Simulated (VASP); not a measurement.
Level of theory: LDA (Ceperley-Alder, Perdew-Zunger), VASP's LDA PAW potentials (set 64) (plane waves; VASP 6.6.1).

VASP ran on this input.

### INCAR
```
SYSTEM = GeIr
PREC = Accurate; ENCUT = 300; LREAL = F
LASPH = T
EDIFF = 1E-6; NELM = 100; ALGO = Normal
LMAXMIX = 6
ISMEAR = -1; SIGMA = 0.1
ISIF = 2
LWAVE = F; LCHARG = F
```

POSCAR:
```
GeIr
1
    5.6935060000     0.0000000000     0.0000000000
    0.0000000000     3.6637470000     0.0000000000
    0.0000000000     0.0000000000     6.4136390000
Ge Ir
4 4
Direct
  0.8063500000   0.7500000000   0.5788000000
  0.1936500000   0.2500000000   0.4212000000
  0.6936500000   0.2500000000   0.0788000000
  0.3063500000   0.7500000000   0.9212000000
  0.9977700000   0.7500000000   0.2094600000
  0.0022300000   0.2500000000   0.7905400000
  0.5022300000   0.2500000000   0.7094600000
  0.4977700000   0.7500000000   0.2905400000
```

**KPOINTS**
```
kpoints
0
Gamma
  3 5 3
0 0 0
```

POTCAR, in this order: Ge_d Ir (LDA.64 set). Program: vasp_std.

The run wrote:

OSZICAR:
```
       N       E                     dE             d eps       ncg     rms          rms(c)
DAV:   1     0.961797496154E+03    0.96180E+03   -0.29108E+04  1656   0.298E+03
DAV:   2     0.113010634846E+03   -0.84879E+03   -0.82466E+03  1320   0.844E+02
DAV:   3    -0.542539735717E+02   -0.16726E+03   -0.15947E+03  1435   0.224E+02
DAV:   4    -0.659870119418E+02   -0.11733E+02   -0.11478E+02  1560   0.656E+01
DAV:   5    -0.662845376851E+02   -0.29753E+00   -0.29691E+00  1539   0.106E+01    0.217E+01
DAV:   6    -0.646070106761E+02    0.16775E+01   -0.81245E+00  1848   0.154E+01    0.647E+00
DAV:   7    -0.643098521822E+02    0.29716E+00   -0.11206E+00  1776   0.846E+00    0.492E+00
DAV:   8    -0.642121160850E+02    0.97736E-01   -0.22547E-01  1580   0.243E+00    0.496E-01
DAV:   9    -0.642104123339E+02    0.17038E-02   -0.22974E-02  1752   0.142E+00    0.241E-01
DAV:  10    -0.642100863650E+02    0.32597E-03   -0.25456E-03  1659   0.402E-01    0.914E-02
DAV:  11    -0.642099948826E+02    0.91482E-04   -0.40866E-04  1776   0.137E-01    0.185E-02
DAV:  12    -0.642099967110E+02   -0.18283E-05   -0.47976E-05  1469   0.674E-02    0.580E-03
DAV:  13    -0.642099965656E+02    0.14538E-06   -0.19757E-06  1136   0.723E-03
   1 F= -.64209997E+02 E0= -.64130183E+02  d E =-.159627E+00
```

File OUTCAR:
```
------------------------ aborting loop because EDIFF is reached ----------------------------------------
  FORCE on cell =-STRESS in cart. coord.  units (eV):
  Direction    XX          YY          ZZ          XY          YZ          ZX
  --------------------------------------------------------------------------------------
  Total      -17.0204059    -12.9988664    -15.0182069      0.0000000      0.0000000      0.0000000
  in kB     -203.8312295   -155.6704904   -179.8535005      0.0000000      0.0000000      0.0000000
  external PRESSURE =    -179.7850735 kB  Pullay stress =       0.0000000 kB
  volume of cell :      133.79
      direct lattice vectors                 reciprocal lattice vectors
     5.693506000  0.000000000  0.000000000     0.175638701  0.000000000  0.000000000
     0.000000000  3.663747000  0.000000000     0.000000000  0.272944611  0.000000000
     0.000000000  0.000000000  6.413639000     0.000000000  0.000000000  0.155917725
 POSITION                                       TOTAL-FORCE (eV/Angst)
 -----------------------------------------------------------------------------------
      4.59096      2.74781      3.71221        -0.168276      0.000000      0.035556
      1.10255      0.91594      2.70142         0.168276      0.000000     -0.035556
      3.94930      0.91594      0.50539         0.168276      0.000000      0.035556
      1.74421      2.74781      5.90824        -0.168276     -0.000000     -0.035556
      5.68081      2.74781      1.34340         0.109549      0.000000      0.185796
      0.01270      0.91594      5.07024        -0.109549     -0.000000     -0.185796
      2.85945      0.91594      4.55022        -0.109549     -0.000000      0.185796
      2.83406      2.74781      1.86342         0.109549      0.000000     -0.185796
 -----------------------------------------------------------------------------------
    total drift:                               -0.000000      0.000000      0.000000
  FREE ENERGIE OF THE ION-ELECTRON SYSTEM (eV)
  ---------------------------------------------------
  free  energy   TOTEN  =       -64.2099965656 eV

  energy  without entropy=      -64.0503692299  energy(sigma->0) =      -64.13018290
```
(Selected blocks of OUTCAR.)

### OUTCAR
```
 val. band max:        7.1514461535   @ k =   0.0000   0.4000   0.0000

 cond. band min:       7.1854283123   @ k =   0.0000   0.4000   0.3333


 Fermi energy:         7.1705257156

 k-point     1 :       0.0000    0.0000    0.0000
  band No.  band energies     occupation
      1     -17.3316      2.00000
      2     -17.3310      2.00000
      3     -17.3155      2.00000
      4     -17.3137      2.00000
      5     -17.3025      2.00000
      6     -17.2936      2.00000
      7     -17.2824      2.00000
      8     -17.2750      2.00000
      9     -17.2741      2.00000
     10     -17.2733      2.00000
     11     -17.2706      2.00000
     12     -17.2699      2.00000
     13     -17.2657      2.00000
     14     -17.2650      2.00000
     15     -17.2649      2.00000
     16     -17.2608      2.00000
     17     -17.2601      2.00000
     18     -17.2584      2.00000
     19     -17.2535      2.00000
     20     -17.2477      2.00000
     21      -4.8593      2.00000
     22      -2.0764      2.00000
     23      -1.9459      2.00000
     24      -0.6515      2.00000
     25       0.7375      2.00000
     26       1.0520      2.00000
     27       2.8526      2.00000
     28       2.8980      2.00000
     29       2.9944      2.00000
     30       3.0080      2.00000
     31       3.1059      2.00000
     32       3.1925      2.00000
     33       4.1105      2.00000
     34       4.4273      2.00000
     35       4.5359      2.00000
     36       4.5448      2.00000
     37       5.3430      2.00000
     38       5.4677      2.00000
     39       5.5303      2.00000
     40       5.5952      2.00000
     41       5.7726      2.00000
     42       5.8884      1.99999
     43       5.9696      1.99999
     44       6.2943      1.99969
     45       6.5297      1.99671
     46       7.0437      1.56086
     47       7.0476      1.54750
     48       8.5520      0.00000
     49       9.6632      0.00000
     50       9.9070      0.00000
     51      10.7751      0.00000
...
```

At this cut-off the stress carries a Pulay error, which pulls relaxed volumes low. Unless said otherwise, spin-orbit coupling is left out, though it shifts the bands of the heavy elements here.

The structure comes from a computed database's GeIr entry; how it stands against other phases isn't given here. The cell was not relaxed at this level. The k-mesh is coarse (spacing up to 0.37 per Å, 2π included), so the numbers may not be converged in it.
